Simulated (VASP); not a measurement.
A cell of HfN (rock salt) near equilibrium:

```xyz
2
Lattice="0.0000 2.2672 2.2672 2.2672 0.0000 2.2672 2.2672 2.2672 0.0000" Properties=species:S:1:pos:R:3 pbc="T T T"
Hf     0.0000     0.0000     0.0000
N      2.2672     2.2672     2.2672
```

Calculation: PBE GGA, VASP's PBE PAW potentials (set 64) (plane waves; VASP).

| run | ΔE (meV/atom) | σxx | σyy | σzz | largest shear component, with its sign (GPa) | largest force (eV/Å) |
|---|---|---|---|---|---|---|
| as it is | 0.0 | -0.07 | -0.07 | -0.07 | 0.00 | 0.000 |
| after one change | 16.3 | 1.92 | 0.07 | 0.07 | 0.00 | 0.854 |
Stress is in GPa, positive when the cell is compressed.

### Question
What was changed between the two runs?
(A) atom 2 (N) moved by 0.100 Å along z
(B) atom 2 (N) moved by 0.075 Å along x
(C) biaxial strain of -2.0 % in the xy plane
(D) uniaxial strain of +1.0 % along x

### Answer
B, atom 2 (N) moved by 0.075 Å along x

The compound is HfN in the rock salt structure. The electron count is odd and the run is not spin-polarised, which forces a metal.
